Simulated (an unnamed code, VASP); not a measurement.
## Cross-check of Li2B4O7 (borate glass) between VASP and the unnamed code

Wanted: the spread between two codes on one cell, functional and k mesh. Of the first pair: The structure shown is the start of the unnamed-code relaxation below; VASP solves that cell, so the two are compared at the walk's first step.

Method: plane waves, with VASP 6.6.1 beside it; PBEsol, in the unnamed code.

### 1. The structure

The cell holds 26 atoms: 8 B, 4 Li and 14 O. Cell: a = 6.573 Å, b = 6.573 Å, c = 6.573 Å, α = 90.0°, β = 90.0°, γ = 90.0°. As first built, before any earlier steps moved the atoms or strained the cell (in the runner's words): kind borate glass; units_of_the_quenched_model {'B2O3': 4, 'Li2O': 2}; melt_K 2200; rate_K_ps 50; atoms 26.

### 2. The unnamed code: relaxation, PBEsol

The unnamed code runs on its default PAW (the set named soft_2) files.

The two programs are compared at the cell with which this relaxation starts, whose forces are those of its first step.

Contents of input.yaml:

```yaml
crystal:
  lattice:
    - [6.5731, 0.0, 0.0]
    - [0.0, 6.5731, 0.0]
    - [0.0, 0.0, 6.5731]
  atoms:
    - { symbol: B, position: [0.426487, 0.164549, 0.950177] }
    - { symbol: B, position: [0.374166, 0.783009, 0.026217] }
    - { symbol: B, position: [0.677711, 0.725503, 0.726834] }
    - { symbol: B, position: [0.020948, 0.022906, 0.334285] }
    - { symbol: B, position: [0.45637, 0.586025, 0.40314] }
    - { symbol: B, position: [0.022025, 0.572182, 0.858895] }
    - { symbol: B, position: [0.806241, 0.290102, 0.082564] }
    - { symbol: B, position: [0.220064, 0.293783, 0.598512] }
    - { symbol: Li, position: [0.920414, 0.583948, 0.492452] }
    - { symbol: Li, position: [0.126637, 0.936928, 0.749223] }
    - { symbol: Li, position: [0.136233, 0.56604, 0.219466] }
    - { symbol: Li, position: [0.769676, 0.764988, 0.123257] }
    - { symbol: O, position: [0.325388, 0.425562, 0.449044] }
    - { symbol: O, position: [0.435919, 0.689799, 0.219269] }
    - { symbol: O, position: [0.202056, 0.671678, 0.938923] }
    - { symbol: O, position: [0.886276, 0.72929, 0.766995] }
    - { symbol: O, position: [0.122986, 0.119096, 0.494805] }
    - { symbol: O, position: [0.995361, 0.813441, 0.326617] }
    - { symbol: O, position: [0.60436, 0.647567, 0.543372] }
    - { symbol: O, position: [0.546978, 0.77969, 0.883034] }
    - { symbol: O, position: [0.359104, 0.217756, 0.75617] }
    - { symbol: O, position: [0.604089, 0.251857, 0.028717] }
    - { symbol: O, position: [0.32645, 0.004379, 0.050433] }
    - { symbol: O, position: [0.904459, 0.470176, 0.025052] }
    - { symbol: O, position: [0.065541, 0.421318, 0.701605] }
    - { symbol: O, position: [0.912122, 0.146476, 0.197697] }
  symmetry: { detect: false }
kpoints:
  mp_grid: { grid: [2, 2, 2] }
scf:
  occupations: { method: fermi_dirac, width: 0.05 }
hamiltonian:
  xc: pbesol
output:
  forces: true
  stress: true
relax:
  f_tol: 0.04
  max_steps: 160
  escape_saddle: false
  cell: { stress_tol: 0.4, fix: [] }
```

The run is started by

```
> dft run input.yaml --threads 4 --pin off --max-ram 10240MiB --backend cpu --events-out ev --progress --plain --runs-dir out
```

Numbers of over 12 decimals in the logs are rounded to 6 here.

The program printed:

```text
Engine: dft, x86_64-unknown-linux-gnu
Pseudopotentials: kind: paw
Pseudopotential: B, paw, valence charge 3, recommended cutoff 420 eV (normal), B.paw
Pseudopotential: Li, paw, valence charge 3, recommended cutoff 420 eV (normal), Li.paw
Pseudopotential: O, paw, valence charge 6, recommended cutoff 420 eV (normal), O.paw
Functional definition: PBEsol
  exchange = pbesol_x
  correlation = pbesol_c
Crystal: 26 atoms, lattice volume = 283.995 Å³
Basis set: ecut = 420 eV, 5497 PW (Γ), exchange–correlation on 90×90×90 points (8 copies of the dense FFT grid, shifted against one another)
Bands: 86, of which v1, the nominal top of the filled ones, is band 60 counted from 1 (59 counted from 0)
Symmetry: 1 space group operations
k-points: 8
Non-local potential: B, projectors of the file, l = 0: 2, l = 1: 2, l = 2: 1
Non-local potential: Li, projectors of the file, l = 0: 3, l = 1: 2, l = 2: 1
Non-local potential: O, projectors of the file, l = 0: 2, l = 1: 2, l = 2: 1
PAW form: soft (Blöchl's): semilocal exchange-correlation on the pseudo side does not see the compensation charge
PAW frozen core: B, regenerated for the run's functional, and the local potential with it (the file was generated under x = pbe(κ = 0.804, μ = 0.219515), c = pbe(β = 0.066725))
PAW frozen core: O, regenerated for the run's functional, and the local potential with it (the file was generated under x = pbe(κ = 0.804, μ = 0.219515), c = pbe(β = 0.066725))
PAW one-centre angular grid: B, 110 points (default); XC on 64 Gauss nodes
PAW one-centre angular grid: Li, 110 points (default); XC on 64 Gauss nodes
PAW one-centre angular grid: O, 110 points (default); XC on 64 Gauss nodes
Initial density: superposition of atomic densities (neutral atoms: chi_scale 0, normalization atom), corrected by the library's trained network
Initial wavefunctions: pseudopotential atomic-orbital guess
Functional: x = pbesol(κ = 0.804, μ = 0.123457), c = pbesol(β = 0.046)
SCF iter   1: F=—  HF=-9908.184027 eV  |F-HF|=—  |Δ(HF+E_count)|=         —  Δρ=1.06e-2  dr2=2.40e-1  ethr=1.77e-3  ⟨swp⟩=6.5  Hψ=3174  notcnv=0  defer=96
preconditioner: auto → Resta (q_TF=auto, 2.363 Å⁻¹)  ε∞=3.0  [insulator: Δε(μ)=4.309 eV  Ē_g=16.574 eV  σ=0.050 eV  W_gap=1.00  n_scr=80 (ndim 8)  ℏωp=23.3 eV  f_vac=0.191  D(μ)=0.00/eV (n_scr^D=0)  ε∞_Penn≈3.0]
SCF iter   2: F=—  HF=-9908.119295 eV  |F-HF|=—  |Δ(HF+E_count)|=   6.47e-2  Δρ=2.15e-3  dr2=7.56e-3  ethr=2.00e-4  ⟨swp⟩=2.5  Hψ=1187  notcnv=0  defer=153
SCF iter   3: F=—  HF=-9908.119560 eV  |F-HF|=—  |Δ(HF+E_count)|=   2.65e-4  Δρ=1.01e-3  dr2=2.38e-3  ethr=6.30e-6  ⟨swp⟩=2.1  Hψ=884  notcnv=0  defer=153
SCF iter   4: F=—  HF=-9908.120197 eV  |F-HF|=—  |Δ(HF+E_count)|=   6.37e-4  Δρ=6.30e-4  dr2=8.88e-4  ethr=1.99e-6  ⟨swp⟩=2.0  Hψ=809  notcnv=0  defer=153
SCF iter   5: F=—  HF=-9908.120197 eV  |F-HF|=—  |Δ(HF+E_count)|=   8.15e-8  Δρ=1.20e-4  dr2=5.36e-5  ethr=7.40e-7  ⟨swp⟩=2.0  Hψ=864  notcnv=0  defer=153
SCF iter   6: F=—  HF=-9908.120017 eV  |F-HF|=—  |Δ(HF+E_count)|=   1.80e-4  Δρ=3.38e-5  dr2=4.12e-6  ethr=4.47e-8  ⟨swp⟩=2.0  Hψ=932  notcnv=0  defer=153
SCF iter   7: F=—  HF=-9908.120022 eV  |F-HF|=—  |Δ(HF+E_count)|=   4.45e-6  Δρ=1.80e-5  dr2=8.99e-7  ethr=3.43e-9  ⟨swp⟩=2.0  Hψ=945  notcnv=0  defer=153
SCF iter   8: F=-9908.120023 eV  HF=-9908.120023 eV  |F-HF|=9.05e-8  |Δ(HF+E_count)|=   6.66e-7  Δρ=3.92e-6  dr2=4.93e-8  ethr=8.33e-11  ⟨swp⟩=3.0  Hψ=2505  notcnv=0
SCF 1 converged in 8 iterations: F = -9908.120023 eV  dr2 = 4.93e-8
  greatest PAW one-centre occupation: 1.000 electrons in one spin orbital (limit 2), on the Li atom at site 8 (counted from 0), in its partial waves of l = 0
relax step   1: F+E_penalty+E_count = -9908.12002262 eV  Δ(F+E_penalty+E_count) = +0.000e0 eV  max|allowed force component| = 1.941e0 eV/Å  Δτ_max = 0.0000 Å  P = -8.195 GPa  Ω = 283.995 Å³  (8 SCF iters, dr2 threshold 1.00e-7 eV, accepted)
[...]
relax step  20: F+E_penalty+E_count = -9910.70617651 eV  Δ(F+E_penalty+E_count) = -2.364e-3 eV  max|allowed force component| = 7.569e-2 eV/Å  Δτ_max = 0.0429 Å  P = +0.027 GPa  Ω = 274.603 Å³  energy of the carried Pulay correction = -1.292e-2 eV  (7 SCF iters, dr2 threshold 2.33e-7 eV, accepted)
[...]
relax step  21: F+E_penalty+E_count = -9910.70761898 eV  Δ(F+E_penalty+E_count) = -1.442e-3 eV  max|allowed force component| = 3.047e-2 eV/Å  Δτ_max = 0.0267 Å  P = -0.005 GPa  Ω = 274.560 Å³  energy of the carried Pulay correction = -1.280e-2 eV  (7 SCF iters, dr2 threshold 3.58e-7 eV, accepted)
[...]
relax step  22: F+E_penalty+E_count = -9910.72749584 eV  Δ(F+E_penalty+E_count) = -1.988e-2 eV  max|allowed force component| = 3.007e-2 eV/Å  Δτ_max = 0.0000 Å  P = +0.112 GPa  Ω = 274.560 Å³  stress off target by 3.68e-1 GPa  SCF on the basis re-selected at this cell (its energy is not comparable with the rows above)  (4 SCF iters)
basis re-selected at this cell: Δ(F+E_penalty+E_count) = -1.988e-2 eV, ΔP = +0.117 GPa vs the last step (what re-selecting the basis moved, of the pressure what is left beyond the Pulay correction that the steps carried, after the strain that the cell walked since its last selection, with what the two solves' SCF thresholds leave and, on support functions, any second-order correction that the steps lacked; it is no m [...]
SCF converged after 4 iterations
Free energy (F): -9910.727496 eV
Harris-Foulkes:  -9910.727496 eV  (|F-HF|=1.60e-8)
Internal energy: -9910.727496 eV  (E = F + TS)
E sigma→0 (E₀):  -9910.727496 eV
Fermi energy:    4.482733 eV
--- Per-component energies (eV) ---
  E_band       = -939.824180
  E_kinetic    = 2958.907981
  E_local      = -8825.471702  (includes V_loc(G=0)·N_el)
  E_nonlocal   = 641.067013
  E_hartree    = 3267.027890
  E_xc         = -1314.325547
  E_vxc        = -1663.391582  (∫ρ·V_xc dr)
  E_paw        = -2829.434547  (= ΣΔE_a)
  E_vpaw       = -585.028277  (= ΣTr[D̂ρ^β])
  E_aug_tail   = 0.035930  (compensation charges beyond the density's cutoff)
  E_ewald      = -3809.146232
  E_core_change = 0.611718  (= ΣΔE_core)
  E_smearing   = -0.000000  (= −TS)
  E_closure    = -0.000000  (closes the sum)
  Σ components = -9910.727496   (vs F -9910.727496, Δ=0.00e0)
--- Forces (eV/Å), atoms counted from 1 ---
  atom   1  B     -0.00286645     0.01612252    -0.01405702
  atom   2  B     -0.01468477    -0.00870705     0.01505883
  atom   3  B      0.03006528    -0.00498550    -0.02067934
  atom   4  B     -0.00917617    -0.01360194    -0.00461319
  atom   5  B     -0.00125107     0.00402677    -0.00235777
  atom   6  B      0.00373499     0.02713224     0.00056837
  atom   7  B     -0.00530489    -0.00588048     0.01625506
  atom   8  B      0.00933494    -0.00224348    -0.01291540
  atom   9  Li     0.00711902     0.00058985     0.00266410
  atom  10  Li    -0.00134715    -0.00497780    -0.00286680
  atom  11  Li     0.00996077     0.00447170    -0.00998770
  atom  12  Li     0.00880585    -0.00142812     0.00499153
  atom  13  O     -0.00400314    -0.01931941     0.01492241
  atom  14  O      0.00026093    -0.00075263    -0.01661691
  atom  15  O     -0.02063732     0.00078627     0.01073630
  atom  16  O     -0.01559902    -0.01514635     0.00443725
  atom  17  O     -0.00561362     0.00419735     0.00558427
  atom  18  O      0.01232046    -0.00660138    -0.01441797
  atom  19  O      0.00801571     0.00578446     0.00733342
  atom  20  O      0.00028311     0.00630620     0.00298610
  atom  21  O     -0.00608445    -0.00372949     0.00423767
  atom  22  O      0.00455982     0.00093696    -0.00614137
  atom  23  O      0.00320241     0.00117216    -0.00341619
  atom  24  O      0.00102807    -0.00577009     0.00345675
  atom  25  O     -0.01535640     0.00435838     0.01266756
  atom  26  O      0.00322240     0.01725320     0.00214141
  max |Σ_I F_I| component: 2.86e-5 eV/Å
--- Stress (GPa, compression-positive) ---
        0.201470      -0.154813      -0.120139
       -0.154844       0.121718       0.052862
       -0.120119       0.052857       0.013043
  P = ⅓ Tr σ = 0.1121 GPa (1.121 kbar)
--- Relaxed structure (20 steps of the walk, 17 accepted, 2 SCFs on fresh bases) ---
  F+E_penalty+E_count = -9910.72749584 eV   max|allowed force component| = 3.007e-2 eV/Å   (the final SCF, on the basis selected at the relaxed cell)
  cell:  # Å, volume = 274.5603 Å³
    - [6.833797, -0.458740, -0.355906]
    - [-0.458740, 6.419718, 0.128830]
    - [-0.355906, 0.128830, 6.308772]
  atoms:
    - { symbol: B, position: [0.459728, 0.187953, 0.892459] }
    - { symbol: B, position: [0.397366, 0.777664, -0.00571074] }
    - { symbol: B, position: [0.679718, 0.673255, 0.759184] }
    - { symbol: B, position: [-0.00425954, 0.015228, 0.366974] }
    - { symbol: B, position: [0.435934, 0.606410, 0.407184] }
    - { symbol: B, position: [0.034394, 0.526549, 0.856474] }
    - { symbol: B, position: [0.828065, 0.261301, 0.082527] }
    - { symbol: B, position: [0.198727, 0.324757, 0.601619] }
    - { symbol: Li, position: [0.880491, 0.579400, 0.504421] }
    - { symbol: Li, position: [0.123612, 0.913746, 0.765731] }
    - { symbol: Li, position: [0.129335, 0.634481, 0.214033] }
    - { symbol: Li, position: [0.723798, 0.829889, 0.177130] }
    - { symbol: O, position: [0.268726, 0.472372, 0.425667] }
    - { symbol: O, position: [0.449588, 0.740988, 0.232158] }
    - { symbol: O, position: [0.217634, 0.661819, 0.909910] }
    - { symbol: O, position: [0.884373, 0.684208, 0.797946] }
    - { symbol: O, position: [0.133558, 0.109580, 0.517301] }
    - { symbol: O, position: [0.975240, 0.806498, 0.334874] }
    - { symbol: O, position: [0.606866, 0.621551, 0.551297] }
    - { symbol: O, position: [0.582127, 0.745919, 0.908317] }
    - { symbol: O, position: [0.363118, 0.318118, 0.761439] }
    - { symbol: O, position: [0.656001, 0.266451, -0.045681] }
    - { symbol: O, position: [0.364975, -0.00131016, -0.042889] }
    - { symbol: O, position: [0.986785, 0.406206, 0.051866] }
    - { symbol: O, position: [0.028656, 0.399816, 0.675033] }
    - { symbol: O, position: [0.843507, 0.115196, 0.247494] }
```

It took 2.9 min on 4 threads of Intel Xeon at 2.30GHz, overloaded host; peak memory 0.89 GiB.

Reading the cycles: dr2 is the Hartree energy of the density residual (eV), the measure of convergence; HF is the Harris–Foulkes estimate of the energy, which meets the free energy F at convergence.

[end of part 1 of 3]

[Lines on the potential files, build, host, timing and source positions are cut from VASP's logs without a mark.]

[Logs are printed without paths, hosts, clocks, repeated set-up lines and the standing remarks that a program may print on its own settings, such as how far it seeks lower states.]

[Hosts, paths, dates, database ids (printed as entryN), source tags and the programs' standing remarks are cut or masked in the printed files.]

[VASP runs that did not converge can be left out without a line of their own.]
